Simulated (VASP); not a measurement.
Computed with PBEsol GGA, VASP's PBE PAW potentials (set 64) (plane waves; VASP 6.6.1).

A VASP calculation is set up with these files.

### INCAR
```
SYSTEM = YN(100) slab
PREC = Normal; ENCUT = 450; LREAL = F
LASPH = T
EDIFF = 1E-5; NELM = 100; NELMIN = 4
ALGO = Normal; LMAXMIX = 4
ISMEAR = 0; SIGMA = 0.05
GGA = PS
IBRION = 2; NSW = 50; ISIF = 2
EDIFFG = -0.03
LWAVE = T; LCHARG = F
DIPOL = 0.5 0.5 0.5
LDIPOL = T; IDIPOL = 3
```

### KPOINTS
```
Automatic mesh
0
Gamma
6 6 1
0 0 0
```

File POSCAR:
```
YN(100) slab
1
    3.4333366367    -0.0000000000    -0.0000000000
   -0.0000000000     3.4333366367     0.0000000000
    0.0000000000     0.0000000000    24.6355473380
Y N
4 4
Direct
  0.0000000000   0.5000000000   0.3521810000
  0.5000000000   0.0000000000   0.4507270000
  0.0000000000   0.5000000000   0.5492730000
  0.5000000000   0.0000000000   0.6478190000
  0.0000000000   0.5000000000   0.4507270000
  0.5000000000   0.0000000000   0.3521810000
  0.0000000000   0.5000000000   0.6478190000
  0.5000000000   0.0000000000   0.5492730000
```

POTCAR, in this order: Y_sv N (PBE.64 set). Program: vasp_std.

Problem. What does the run give for the energy per atom (σ→0), band gap (on the k-mesh)?

Solution. 
```yaml
energy per atom (σ→0): -9.359 eV/atom
band gap (on the k-mesh): 0.15 eV
```

**OSZICAR**
```
...
DAV:   5    -0.748695176216E+02   -0.50147E-05   -0.43769E-05   712   0.350E-02
   8 F= -.74869518E+02 E0= -.74869402E+02  d E =-.484926E-03
       N       E                     dE             d eps       ncg     rms          rms(c)
DAV:   1    -0.748695656478E+02   -0.53041E-04   -0.15678E-01   760   0.217E+00    0.197E-01
DAV:   2    -0.748698438988E+02   -0.27825E-03   -0.36612E-03   892   0.302E-01    0.154E-01
DAV:   3    -0.748698162342E+02    0.27665E-04   -0.24414E-04   994   0.101E-01    0.600E-02
DAV:   4    -0.748698177078E+02   -0.14736E-05   -0.55592E-05   850   0.412E-02
   9 F= -.74869818E+02 E0= -.74869696E+02  d E =-.785012E-03
```

The cell is a thin slab with vacuum, built from YN (rock salt): (100) face.
